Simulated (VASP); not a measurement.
These are PBE GGA, VASP's PBE PAW potentials (set 64) (plane waves; VASP 6.6.1) values and carry that method's errors.

A VASP calculation is set up with these files.

POSCAR:
```
PbI2
1.0
  2.3392206348  -4.0516491602   0.0000000000
  2.3392206348   4.0516491602   0.0000000000
  0.0000000000   0.0000000000   7.5174197085
Pb I
1 2
direct
  0.0000000000   0.0000000000   0.0000000000
  0.3333330000   0.6666670000   0.2424428364
  0.6666670000   0.3333330000   0.7575571636
```

### KPOINTS
```
Automatic mesh
0
Gamma
 6 6 4
```

INCAR:
```
# general
SYSTEM   =  PbI2
PREC     =  Accurate
ENCUT    =  480   # plane-wave cut-off (eV)
LREAL    =  .False.
LASPH    =  .True.   # aspherical one-centre terms

# electronic loop
EDIFF    =  1E-7   # SCF stop (eV)
NELM     =  100
ALGO     =  Normal   # blocked Davidson
LMAXMIX  =  4   # l cut-off of mixed one-centre charges

# smearing
ISMEAR   =  0   # Gaussian
SIGMA    =  0.05

# functional
GGA      =  PE   # PBE

# ions
ISIF     =  2

# output
LWAVE    =  .False.
LCHARG   =  .False.
```

POTCAR, in this order: Pb_d I (PBE.64 set). Program: vasp_std.

Without a dispersion term in the relaxation, distances and binding between the weakly bound layers, chains or molecules are unreliable, and so is what depends on them.

Problem. Estimate the energy per atom (σ→0).

Solution. 
| Item | Value |
|---|---|
| energy per atom (σ→0) | -2.872 eV/atom |

OSZICAR:
```
...
DAV:   8    -0.861613724789E+01   -0.28307E-02   -0.25937E-02   904   0.155E+00    0.221E-01
DAV:   9    -0.861615464615E+01   -0.17398E-04   -0.35359E-03   948   0.496E-01    0.929E-02
DAV:  10    -0.861631360510E+01   -0.15896E-03   -0.44246E-04   932   0.171E-01    0.326E-02
DAV:  11    -0.861634270438E+01   -0.29099E-04   -0.66011E-05   980   0.495E-02    0.128E-02
DAV:  12    -0.861634286373E+01   -0.15935E-06   -0.14770E-05   994   0.232E-02    0.544E-03
DAV:  13    -0.861634303114E+01   -0.16741E-06   -0.13385E-06   986   0.650E-03    0.285E-03
DAV:  14    -0.861634299451E+01    0.36626E-07   -0.36182E-07   758   0.388E-03
   1 F= -.86163430E+01 E0= -.86163430E+01  d E =-.938569E-13
```

The compound is PbI2 in the 1T layered structure. This cell was strained or had an atom moved on purpose.
